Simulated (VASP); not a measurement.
A convergence study with VASP on FeO (rock salt, AFM-II order): a few settings are varied, all else stays as given below, so the limit is that of these other settings. The cell's lengths are 1 % over those of the tabulated start and one atom is moved, so it is off equilibrium.

```
FeO
1.0
    4.37330     2.18665     2.18665
    2.18665     4.37330     2.18665
    2.18665     2.18665     4.37330
Fe O
2 2
Direct
  0.00000   0.00000   0.00000
  0.50000   0.50000   0.50000
  0.25000   0.25000   0.25000
  0.77078   0.74307   0.74307
```
Starting moments (μB, in the order of the record's atoms Fe Fe O O): 4.0 -4.0 0.0 0.0.

The numbers are results of PBE GGA, VASP's PBE PAW potentials (set 64) (plane waves; VASP), not measurements. The last row used: 400 eV cut-off, 9×9×9 Γ-centred mesh, Gaussian smearing of 0.050 eV, potentials Fe O.

| setting | E (eV/atom) | pressure (GPa) | largest force (eV/Å) | plane waves |
|---|---|---|---|---|
| ADDGRID = unset, ENCUT = 300, PREC = Low | … | … | 0.243 | 518 |
| ADDGRID = unset, ENCUT = 300, PREC = Normal | -7.5132 | -44.05 | 0.242 | 518 |
| ADDGRID = .TRUE., ENCUT = 300, PREC = Normal | -7.5131 | -44.06 | 0.243 | 518 |
| ADDGRID = unset, ENCUT = 300, PREC = Accurate | -7.5119 | -44.06 | 0.242 | 518 |
| ADDGRID = .TRUE., ENCUT = 300, PREC = Accurate | -7.5119 | -44.05 | 0.242 | 518 |
| ADDGRID = unset, ENCUT = 400, PREC = Low | -7.4449 | -13.26 | 0.218 | 772 |
| ADDGRID = unset, ENCUT = 400, PREC = Normal | -7.4431 | -13.40 | 0.219 | 772 |
| ADDGRID = .TRUE., ENCUT = 400, PREC = Normal | -7.4430 | -13.41 | 0.219 | 772 |
| ADDGRID = unset, ENCUT = 400, PREC = Accurate | … | … | 0.219 | 772 |

Task: Complete the blanks.

Result: 
- ADDGRID = unset, ENCUT = 400, PREC = Accurate, E (eV/atom): -7.4427
- ADDGRID = unset, ENCUT = 400, PREC = Accurate, pressure (GPa): -13.43
- ADDGRID = unset, ENCUT = 300, PREC = Low, E (eV/atom): -7.5149
- ADDGRID = unset, ENCUT = 300, PREC = Low, pressure (GPa): -43.93

Left out are rungs that failed or repeat a setting and relaxations that didn't move; long series are thinned to 24 rows.

The compound is FeO in the rock salt, AFM-II order structure. The cell was not relaxed at this level, it is distorted from the ideal structure. The spin order is the one that the start imposed; others were not tried in this run.
